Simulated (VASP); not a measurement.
# SrLi2SnS4: excitons from the Bethe-Salpeter equation, part 2 of 4

Wanted: the lowest vertical excitons of SrLi2SnS4 and its absorption. The cell has space group I-42m. The start is a cell from a database of measured crystal structures.

VASP 6.6.1, plane waves and PAW; the level of theory is named at each step.

So far. Step 2 (Relaxation): At PBE, with these data sets, the largest force is down to 0.0080 eV/Å.

### 3. Ground state

This step: PBE; plane waves and PAW (Sn_d_GW, Sr_sv_GW, S_GW, Li_GW) (VASP 6.6.1).

The orbitals come from a self-consistent PBE run with a tight EDIFF and a narrow smearing. KPOINTS_OPT adds the bands along a path, which shows whether the mesh holds the band edges.

INCAR

```
SYSTEM = SrLi2SnS4
PREC = Accurate
ENCUT = 300
EDIFF = 1E-08
NELM = 100
ISMEAR = 0
SIGMA = 0.01
LREAL = .FALSE.
ALGO = Normal
GGA = PE
NBANDS = 33
LORBIT = 11
LWAVE = .TRUE.
LCHARG = .FALSE.
KPAR = 8
```

POSCAR

```
SrLi2SnS4
1.0
   -3.3295000000      3.3295000000      3.9590000000
    3.3295000000     -3.3295000000      3.9590000000
    3.3295000000      3.3295000000     -3.9590000000
Sn Sr S Li
1 1 4 2
Direct
    0.0000000000      0.0000000000      0.0000000000
    0.5000000000      0.5000000000      0.0000000000
    0.0350192820      0.0350192820      0.4186050150
    0.9649807180      0.3835857329      0.0000000000
    0.6164142671      0.6164142671      0.5813949850
    0.3835857329      0.9649807180      0.0000000000
    0.2500000000      0.7500000000      0.5000000000
    0.7500000000      0.2500000000      0.5000000000
```

KPOINTS

```
Automatic mesh
0
Gamma
4 4 4
0 0 0
```

KPOINTS_OPT

```
Line mode
8
Line-mode
Reciprocal
  0.00000000   0.00000000   0.00000000 GAMMA
  0.00000000   0.00000000   0.50000000 X

  0.00000000   0.00000000   0.50000000 X
 -0.35363646   0.35363646   0.50000000 Y

 -0.35363646   0.35363646   0.50000000 Y
 -0.42681823   0.42681823   0.42681823 S

 -0.42681823   0.42681823   0.42681823 S
  0.00000000   0.00000000   0.00000000 GAMMA

  0.00000000   0.00000000   0.00000000 GAMMA
  0.50000000   0.50000000  -0.50000000 Z

  0.50000000   0.50000000  -0.50000000 Z
  0.42681823   0.57318177  -0.42681823 S1

  0.42681823   0.57318177  -0.42681823 S1
  0.00000000   0.50000000   0.00000000 N

  0.00000000   0.50000000   0.00000000 N
  0.25000000   0.25000000   0.25000000 P

  0.25000000   0.25000000   0.25000000 P
  0.50000000   0.50000000  -0.35363646 Y1

  0.50000000   0.50000000  -0.35363646 Y1
  0.50000000   0.50000000  -0.50000000 Z

  0.00000000   0.00000000   0.50000000 X
  0.25000000   0.25000000   0.25000000 P
```

Potentials, in the order of the species: Sn_d_GW, Sr_sv_GW, S_GW and Li_GW (PBE family, release 64).

Command:

```console
> mpirun -np 8 vasp_std
```

What it wrote:

```text
[banner, memory and clock lines left out]
running    8 mpi-ranks, on    1 nodes
 distrk:  each k-point on    1 cores,    8 groups
 distr:  one band on    1 cores,    1 groups

 POSCAR found type information on POSCAR SnSrS Li
 POSCAR found :  4 types and       8 ions
 [... a notice as in an earlier step ...]

 LDA part: xc-table for (Slater+PW92), standard interpolation
 POSCAR, INCAR and KPOINTS ok, starting setup
 FFT: planning ... GRIDC
 FFT: planning ... GRID_SOFT
 FFT: planning ... GRID
 WAVECAR not read
 entering main loop
       N       E                     dE             d eps       ncg     rms          rms(c)
DAV:   1     0.262018226720E+03    0.26202E+03   -0.16299E+04  1398   0.288E+03
DAV:   2    -0.161001333126E+02   -0.27812E+03   -0.26755E+03  1474   0.574E+02
DAV:   3    -0.419943883507E+02   -0.25894E+02   -0.25675E+02  1497   0.136E+02
DAV:   4    -0.428380343536E+02   -0.84365E+00   -0.83920E+00  1379   0.241E+01
DAV:   5    -0.428855892904E+02   -0.47555E-01   -0.47529E-01  1420   0.350E+00    0.130E+01
DAV:   6    -0.405440440257E+02    0.23415E+01   -0.42955E+00  1364   0.388E+01    0.105E+01
DAV:   7    -0.403195710959E+02    0.22447E+00   -0.16157E+00  1332   0.905E+00    0.640E+00
DAV:   8    -0.403256043801E+02   -0.60333E-02   -0.26207E-01  1340   0.870E+00    0.142E+00
DAV:   9    -0.403172357420E+02    0.83686E-02   -0.45906E-02  1260   0.524E+00    0.835E-01
DAV:  10    -0.403176635549E+02   -0.42781E-03   -0.41401E-03  1276   0.366E-01    0.121E+00
DAV:  11    -0.403189897890E+02   -0.13262E-02   -0.21516E-03  1164   0.706E-01    0.665E-01
DAV:  12    -0.403190790821E+02   -0.89293E-04   -0.41844E-04  1460   0.309E-01    0.645E-01
DAV:  13    -0.403190689454E+02    0.10137E-04   -0.90491E-05  1388   0.131E-01    0.436E-01
DAV:  14    -0.403190341338E+02    0.34812E-04   -0.29168E-05  1428   0.585E-02    0.350E-01
DAV:  15    -0.403189993298E+02    0.34804E-04   -0.28303E-05  1284   0.959E-02    0.263E-01
DAV:  16    -0.403189794013E+02    0.19929E-04   -0.21280E-05  1428   0.724E-02    0.165E-01
DAV:  17    -0.403189713629E+02    0.80384E-05   -0.79073E-06  1364   0.475E-02    0.102E-01
DAV:  18    -0.403189665505E+02    0.48124E-05   -0.72317E-06  1404   0.444E-02    0.417E-02
DAV:  19    -0.403189655839E+02    0.96665E-06   -0.19197E-06  1476   0.210E-02    0.152E-02
DAV:  20    -0.403189652773E+02    0.30657E-06   -0.37582E-07  1452   0.888E-03    0.401E-03
DAV:  21    -0.403189651906E+02    0.86715E-07   -0.10342E-07  1236   0.426E-03    0.198E-04
DAV:  22    -0.403189651755E+02    0.15074E-07   -0.47223E-09   764   0.797E-04    0.684E-04
DAV:  23    -0.403189651721E+02    0.34024E-08   -0.22276E-09   700   0.136E-03
   1 F= -.40318965E+02 E0= -.40318965E+02  d E =-.142342E-15
 Start KPOINTS_OPT (optional k-point list driver)
k-point batch [1-13\88]
       N       E                     dE             ncg
DAV:   1    -0.100166102776E+04   -0.86372E+04     1361
DAV:   2    -0.479840903767E+04   -0.37967E+04     1456
DAV:   3    -0.517469690229E+04   -0.37629E+03     1473
DAV:   4    -0.518963274893E+04   -0.14936E+02     1392
DAV:   5    -0.519085922126E+04   -0.12265E+01     1364
DAV:   6    -0.519090930045E+04   -0.50079E-01     1396
DAV:   7    -0.519091159278E+04   -0.22923E-02     1380
DAV:   8    -0.519091166745E+04   -0.74666E-04     1396
DAV:   9    -0.519091167208E+04   -0.46288E-05     1404
DAV:  10    -0.519091167224E+04   -0.16048E-06     1194
DAV:  11    -0.519091167225E+04   -0.84019E-08      820
[...]
k-point batch [79-88\88]
       N       E                     dE             ncg
DAV:   1     0.190089463770E+04   -0.97988E+04     1070
DAV:   2    -0.877263559954E+03   -0.27782E+04     1128
DAV:   3    -0.114143442144E+04   -0.26417E+03     1126
DAV:   4    -0.115179522022E+04   -0.10361E+02     1102
DAV:   5    -0.115239486851E+04   -0.59965E+00     1064
DAV:   6    -0.115241984312E+04   -0.24975E-01     1024
DAV:   7    -0.115242133757E+04   -0.14945E-02     1112
DAV:   8    -0.115242138271E+04   -0.45142E-04     1030
DAV:   9    -0.115242138597E+04   -0.32600E-05     1104
DAV:  10    -0.115242138609E+04   -0.11937E-06      888
DAV:  11    -0.115242138610E+04   -0.55843E-08      624
 writing wavefunctions
```

It took 37 s on 8 MPI ranks of Intel Xeon 6975P-C (Granite Rapids), shared host; peak memory 2.4 GiB.

Parts of OUTCAR (step 3):

```text
The static configuration has the point symmetry D_2d.

 Found     13 irreducible k-points:

   k-points           NKPTS =     13   k-points in BZ     NKDIM =     13   number of bands    NBANDS=     33

   dimension x,y,z NGX =    36 NGY =   36 NGZ =   36
   dimension x,y,z NGXF=    72 NGYF=   72 NGZF=   72

   ENCUT  =  300.0 eV  22.05 Ry    4.70 a.u.   8.69  8.69  8.69*2*pi/ulx,y,z

   NELECT =      50.0000    total number of electrons

 E-fermi :   2.4097

 k-point     1 :       0.0000    0.0000    0.0000
  band No.  band energies     occupation
    ...
     21       1.4017      2.00000
     22       1.4280      2.00000
     23       1.8314      2.00000
     24       1.9665      2.00000
     25       1.9665      2.00000
     26       4.8310      0.00000
     27       6.2465      0.00000
     28       6.9022      0.00000
     29       7.4104      0.00000
     30       7.6750      0.00000
    ...

 k-point     2 :       0.2500    0.0000    0.0000
  band No.  band energies     occupation
    ...
     21       1.1400      2.00000
     22       1.1907      2.00000
     23       1.7004      2.00000
     24       1.8533      2.00000
     25       1.8905      2.00000
     26       5.0487      0.00000
     27       6.3878      0.00000
     28       6.7923      0.00000
     29       7.1795      0.00000
     30       7.4932      0.00000
    ...

  Total        1.1953735      1.1953735      1.2352287      0.0000000      0.0000000      0.0000000
  in kB       10.9096461     10.9096461     11.2733869      0.0000000      0.0000000      0.0000000
  external PRESSURE =      11.0308930 kB  Pullay stress =       0.0000000 kB

  energy-cutoff  :      300.00
  volume of cell :      175.55
      direct lattice vectors                 reciprocal lattice vectors
    -3.329500000  3.329500000  3.959000000     0.000000000  0.150172699  0.126294519
     3.329500000 -3.329500000  3.959000000     0.150172699  0.000000000  0.126294519
     3.329500000  3.329500000 -3.959000000     0.150172699  0.150172699  0.000000000

 POSITION                                       TOTAL-FORCE (eV/Angst)
 -----------------------------------------------------------------------------------
      0.00000      0.00000      0.00000        -0.000000      0.000000      0.000000
      0.00000      0.00000      3.95900        -0.000000      0.000000      0.000000
      1.39375      1.39375     -1.37997         0.005216      0.005216     -0.005487
     -1.93575      1.93575      5.33897         0.005216     -0.005216      0.005487
      1.93575      1.93575      2.57903        -0.005216     -0.005216     -0.005487
      1.93575     -1.93575      5.33897        -0.005216      0.005216      0.005487
      3.32950     -0.00000      1.97950        -0.000000      0.000000      0.000000
     -0.00000      3.32950      1.97950        -0.000000      0.000000      0.000000
 -----------------------------------------------------------------------------------
    total drift:                               -0.000016     -0.000016     -0.000013

  FREE ENERGIE OF THE ION-ELECTRON SYSTEM (eV)
  ---------------------------------------------------
  free  energy   TOTEN  =       -40.3189651721 eV

  energy  without entropy=      -40.3189651721  energy(sigma->0) =      -40.31896517

 total charge
# of ion       s       p       d       f       tot
--------------------------------------------------
    1        1.023   1.072  10.219   0.053  12.368
    2        2.221   5.903   0.251   0.018   8.394
    3        1.326   2.394   0.017   0.000   3.737
    4        1.326   2.394   0.017   0.000   3.737
    5        1.326   2.394   0.017   0.000   3.737
    6        1.326   2.394   0.017   0.000   3.737
    7        0.112   0.202   0.040   0.000   0.354
    8        0.112   0.202   0.040   0.000   0.354
--------------------------------------------------
tot          8.774  16.955  10.616   0.071  36.416

[... 2 parts as in an earlier step ...]

[... 7 further parts left out ...]
```

Numbers from this step:

```yaml
free_energy_toten: -40.32 eV
fermi_energy: 2.410 eV
pressure: 1.103 GPa
least_gap_on_mesh_and_path: 2.463 eV
least_direct_gap_on_mesh_and_path: 2.463 eV
```

The highest empty bands on the path are converged less tightly, to about 0.1 eV. Electronic bands along the path, in eV, zero at the valence-band top; v1 is the highest filled band, c1 the lowest empty one:

```csv
point,v4,v3,v2,v1,c1,c2,c3,c4
Γ,-0.93,-0.53,-0.39,-0.39,2.47,3.89,4.54,5.05
0.43 of the way,-0.78,-0.76,-0.60,-0.58,2.71,3.85,4.19,4.86
X,-1.34,-1.10,-1.08,-0.56,2.86,4.17,4.62,4.69
0.43 of the way,-1.14,-1.08,-0.83,-0.62,2.85,4.23,4.29,4.99
Y,-1.44,-0.60,-0.56,-0.21,2.62,4.12,4.17,4.42
0.43 of the way,-1.48,-0.58,-0.53,-0.14,2.58,4.09,4.12,4.40
S,-1.50,-0.57,-0.51,-0.10,2.55,4.07,4.08,4.41
0.43 of the way,-1.00,-0.76,-0.61,-0.50,2.66,4.04,4.22,4.36
Γ,-0.93,-0.53,-0.39,-0.39,2.47,3.89,4.54,5.05
0.57 of the way,-1.33,-0.57,-0.57,-0.26,2.83,4.77,4.77,4.80
Z,-1.78,-0.51,-0.51,0.00,2.46,4.02,4.02,4.35
0.57 of the way,-1.64,-0.53,-0.51,-0.03,2.49,4.04,4.04,4.36
S1,-1.50,-0.57,-0.51,-0.10,2.55,4.07,4.08,4.41
0.43 of the way,-1.09,-0.82,-0.64,-0.33,2.75,3.98,4.37,4.65
N,-1.27,-0.89,-0.69,-0.52,2.77,3.75,4.76,4.92
0.43 of the way,-1.15,-0.88,-0.82,-0.56,2.71,3.85,4.77,4.84
P,-1.37,-0.98,-0.89,-0.89,2.77,3.97,4.62,4.62
0.43 of the way,-1.12,-1.02,-0.75,-0.72,2.75,4.19,4.37,4.80
Y1,-1.44,-0.60,-0.56,-0.21,2.62,4.12,4.17,4.42
0.43 of the way,-1.58,-0.54,-0.52,-0.07,2.52,4.06,4.07,4.37
Z,-1.78,-0.51,-0.51,0.00,2.46,4.02,4.02,4.35
jump to X,-1.34,-1.10,-1.08,-0.56,2.86,4.17,4.62,4.69
0.57 of the way,-1.35,-1.05,-1.00,-0.69,2.78,4.16,4.29,4.78
P,-1.37,-0.98,-0.89,-0.89,2.77,3.97,4.62,4.62
```

Of the projections kept (Sn, Sr, S, Li), the largest for each band there; the rest of the weight can lie on other orbitals:

```csv
point,v4,v3,v2,v1,c1,c2,c3,c4
Γ,S 0.85,S 0.91,S 0.88,S 0.88,S 0.56,Sr 0.52,S 0.52,Sr 0.44
X,S 0.87,S 0.84,S 0.86,S 0.89,S 0.56,Sn 0.54,Li 0.47,Sr 0.42
Y,S 0.81,S 0.90,S 0.90,S 0.91,Sn 0.50,S 0.46,Sn 0.40,Sn 0.43
S,S 0.80,S 0.90,S 0.90,S 0.92,Sn 0.51,S 0.42,Sn 0.45,Sn 0.42
Γ,S 0.85,S 0.91,S 0.88,S 0.88,S 0.56,Sr 0.52,S 0.52,Sr 0.44
Z,S 0.81,S 0.90,S 0.90,S 0.93,Sn 0.54,Sn 0.44,Sn 0.44,Sn 0.40
```

The cell has a gap of 2.46 eV on mesh and path. Spin-orbit coupling is left out, which can shift or reorder these edges.

### 4. Empty bands

ALGO = Exact makes the empty bands from the converged ground state in one step. LOPTICS writes the k-derivatives of the orbitals (WAVEDER), which give the long-wavelength limit of the screening.

INCAR

```
SYSTEM = SrLi2SnS4
PREC = Accurate
ENCUT = 300
ISMEAR = 0
SIGMA = 0.01
LREAL = .FALSE.
GGA = PE
NBANDS = 400
ALGO = Exact
NELM = 1
LWAVE = .TRUE.
LCHARG = .FALSE.
LOPTICS = .TRUE.
NEDOS = 1000
CSHIFT = 0.1
```

POSCAR is that of step 3.

KPOINTS is that of step 3.

Command:

```console
> mpirun -np 8 vasp_std
```

What it wrote:

```text
[banner, memory and clock lines left out]
running    8 mpi-ranks, on    1 nodes
 distrk:  each k-point on    8 cores,    1 groups
 distr:  one band on    1 cores,    8 groups

 POSCAR found type information on POSCAR SnSrS Li
 POSCAR found :  4 types and       8 ions
 [... a notice as in an earlier step ...]

 LDA part: xc-table for (Slater+PW92), standard interpolation
 found WAVECAR, reading the header
  number of bands has changed, file:    33 present:   400
  trying to continue reading WAVECAR, but it might fail
 POSCAR, INCAR and KPOINTS ok, starting setup
 FFT: planning ... GRIDC
 FFT: planning ... GRID_SOFT
 FFT: planning ... GRID
 reading WAVECAR
 random initialization beyond band           33
 the WAVECAR file was read successfully
 initial charge from wavefunction
 entering main loop
       N       E                     dE             d eps       ncg     rms          rms(c)
DIA:   1    -0.403189651861E+02   -0.40319E+02    0.00000E+00     0   0.000E+00
   1 F= -.40318965E+02 E0= -.40318965E+02  d E =-.102645E-61
 writing wavefunctions
 optical routines
 imaginary and real dielectric function
 recalculating local potential from charge density
 direction            1
 direction            2
 direction            3
```

Wall time 42 s (8 MPI ranks); peak memory 2.7 GiB.

OUTCAR, selected parts (step 4):

```text
The static configuration has the point symmetry D_2d.

 Found     13 irreducible k-points:

   k-points           NKPTS =     13   k-points in BZ     NKDIM =     13   number of bands    NBANDS=    400

   NELECT =      50.0000    total number of electrons

 E-fermi :   2.4731

 k-point     1 :       0.0000    0.0000    0.0000
  band No.  band energies     occupation
    ...
     21       1.4018      2.00000
     22       1.4280      2.00000
     23       1.8314      2.00000
     24       1.9665      2.00000
     25       1.9665      2.00000
     26       4.8310      0.00000
     27       6.2465      0.00000
     28       6.9022      0.00000
     29       7.4104      0.00000
     30       7.6750      0.00000
    ...

 k-point     2 :       0.2500    0.0000    0.0000
  band No.  band energies     occupation
    ...
     21       1.1400      2.00000
     22       1.1907      2.00000
     23       1.7004      2.00000
     24       1.8533      2.00000
     25       1.8906      2.00000
     26       5.0487      0.00000
     27       6.3878      0.00000
     28       6.7923      0.00000
     29       7.1795      0.00000
     30       7.4932      0.00000
    ...

  Total        1.1942798      1.1942798      1.2341056      0.0000000      0.0000000      0.0000000
  in kB       10.8996649     10.8996649     11.2631373      0.0000000      0.0000000      0.0000000
  external PRESSURE =      11.0208224 kB  Pullay stress =       0.0000000 kB

 POSITION                                       TOTAL-FORCE (eV/Angst)
 -----------------------------------------------------------------------------------
      0.00000      0.00000      0.00000        -0.000000      0.000000      0.000000
      0.00000      0.00000      3.95900        -0.000000      0.000000      0.000000
      1.39375      1.39375     -1.37997         0.005196      0.005196     -0.005473
     -1.93575      1.93575      5.33897         0.005196     -0.005196      0.005473
      1.93575      1.93575      2.57903        -0.005196     -0.005196     -0.005473
      1.93575     -1.93575      5.33897        -0.005196      0.005196      0.005473
      3.32950     -0.00000      1.97950        -0.000000      0.000000      0.000000
     -0.00000      3.32950      1.97950        -0.000000      0.000000      0.000000
 -----------------------------------------------------------------------------------
    total drift:                               -0.000016     -0.000016     -0.000013

  FREE ENERGIE OF THE ION-ELECTRON SYSTEM (eV)
  ---------------------------------------------------
  free  energy   TOTEN  =       -40.3189651861 eV

  energy  without entropy=      -40.3189651861  energy(sigma->0) =      -40.31896519

 plasma frequency squared (from intraband transitions) (eV^2)
  --------------------------------------------------------------------------------------
       0.000       0.000       0.000
       0.000       0.000      -0.000
       0.000      -0.000       0.000

[... 11 parts as in an earlier step ...]

[... 1 further part left out ...]
```

The gap is read on the k-mesh alone, so it is an upper bound where the band edges lie off the mesh.

This step gave:

```yaml
gap_on_the_k_mesh: 2.463 eV
least_direct_gap_on_the_k_mesh: 2.463 eV
```

WAVECAR now holds 400 bands for 50 electrons. Its independent-particle dielectric tensor has xx, yy, zz = 6.0, 6.0, 5.7 on this mesh, which isn't tested for convergence in mesh or bands and lacks local fields.

(Continued in part 3 of 4.)

[Lines on the potential files, build, host, timing and source positions are cut from VASP's logs without a mark.]

[Logs are printed without paths, hosts, clocks, repeated set-up lines and the standing remarks that a program may print on its own settings, such as how far it seeks lower states.]

[Hosts, paths, dates, database ids (printed as entryN), source tags and the programs' standing remarks are cut or masked in the printed files.]

[Pressures printed for these runs are not shown converged in the cutoff: they can be off by several GPa and have the wrong sign.]

[In band tables of VASP the shares of atoms and orbitals are scaled to a sum of 1 inside the atoms' spheres.]
